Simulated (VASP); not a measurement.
Input for VASP

INCAR:
```
SYSTEM = HgSe
PREC = Accurate
ENCUT = 400
EDIFF = 1E-6
NELM = 100
ALGO = Normal
LREAL = .FALSE.
LASPH = .TRUE.
ISMEAR = 0
SIGMA = 0.05
GGA = PE
LMAXMIX = 6
LWAVE = .FALSE.
LCHARG = .FALSE.
ISIF = 2
NBANDS = 8
```

KPOINTS:
```
Automatic mesh
0
Gamma
6 6 6
0 0 0
```

**POSCAR**
```
HgSe
1
    0.0000000000     3.1008000000     3.1008000000
    3.1008000000     0.0000000000     3.1008000000
    3.1008000000     3.1008000000     0.0000000000
Hg Se
1 1
Direct
  0.0000000000   0.0000000000   0.0000000000
  0.2500000000   0.2500000000   0.2500000000
```

POTCAR, in this order: Hg Se (PBE.64 set). Program: vasp_std.

Problem. Does this input run properly? What does VASP do?

Solution. There is a fault: NBANDS is too small to hold all electrons. VASP stops with an error: The number of bands is not sufficient to hold all electrons. I am sorry, but this calculation does not make sense. If you want to calculate only selected states, you need to set either EFERMI or EREF. EREF specifies around which energy states are supposed to be calculated. I found NBANDS = 8, NELECT = 18. ----> I REFUSE TO CONTINUE WITH THIS SICK JOB ... BYE!!! <----

File standard output:
```
 POSCAR found type information on POSCAR HgSe
 POSCAR found :  2 types and       2 ions
 Reading from existing POTCAR
 Reading from existing POTCAR
 LDA part: xc-table for (Slater+PW92), standard interpolation

 -----------------------------------------------------------------------------
|                                                                             |
|     EEEEEEE  RRRRRR   RRRRRR   OOOOOOO  RRRRRR      ###     ###     ###     |
|     E        R     R  R     R  O     O  R     R     ###     ###     ###     |
|     E        R     R  R     R  O     O  R     R     ###     ###     ###     |
|     EEEEE    RRRRRR   RRRRRR   O     O  RRRRRR       #       #       #      |
|     E        R   R    R   R    O     O  R   R                               |
|     E        R    R   R    R   O     O  R    R      ###     ###     ###     |
|     EEEEEEE  R     R  R     R  OOOOOOO  R     R     ###     ###     ###     |
|                                                                             |
|     The number of bands is not sufficient to hold all electrons. I am       |
|     sorry, but this calculation does not make sense. If you want to         |
|     calculate only selected states, you need to set either EFERMI or        |
|     EREF. EREF specifies around which energy states are supposed to be      |
|     calculated.                                                             |
|     I found NBANDS = 8, NELECT = 18.                                        |
|                                                                             |
|       ---->  I REFUSE TO CONTINUE WITH THIS SICK JOB ... BYE!!! <----       |
|                                                                             |
 -----------------------------------------------------------------------------
```

To mend it, remove NBANDS.

The mended run (PBE GGA, plane waves, VASP's PBE PAW potentials (set 64)) converges, and its OSZICAR ends with
```
   1 F= -.40724501E+01 E0= -.40722716E+01  d E =-.357089E-03
```

The compound is HgSe in the zinc blende structure. The cell was not relaxed at this level.
